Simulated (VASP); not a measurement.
Input of a VASP 6.6.1 run:

The input INCAR:

```
  PREC = Accurate
  ENCUT = 520
  EDIFF = 1E-6
  ISMEAR = 0
  SIGMA = 0.1
  LREAL = F
  LASPH = T
  NELM = 100
  ALGO = Fast
  ISIF = 2
  LWAVE = F
  LCHARG = T
  GGA = PE
  LELF = T
  LVHAR = T
  NBANDS = 18
```

The input KPOINTS:

```
Automatic mesh
0
Gamma
  8 8 6
```

File POSCAR:

```
GaC2
1.0
    2.4968428300     -1.4068949100      0.0000000000
    2.4968428300      1.4068949100      0.0000000000
   -0.1034987000      0.0000000000      3.4812205700
Ga C
1 2
Direct
    0.0000000000      0.0000000000      0.0000000000
    0.3176870000      0.3176870000      0.6840320200
    0.6823130000      0.6823130000      0.3159679800
```

Potentials or basis: VASP PAW PBE potentials, release 64 (Ga_d, C).

Command:

```sh
$ cat potpaw_PBE.64/Ga_d/POTCAR potpaw_PBE.64/C/POTCAR > POTCAR
$ mpirun -np 1 vasp_std > vasp.out
```

(1) Estimate the largest force.

(2) What does it give for the band gap on the k mesh?

(3) What does it give for the pressure?

Answers

(1) 5.684 eV/Å.

(2) none (metal or under the smearing width).

(3) 42.7 GPa.

Caveat: the pressure on the cell as given is tens of GPa; forces of over 1 eV/Å show positions far from the minimum, so gaps and moduli don't describe the material at rest.

The PBE single point behind this (3 atoms in its input) took 43 s of wall time on one MPI rank of AMD EPYC 7R13 (Zen 3). The host was shared with other jobs.
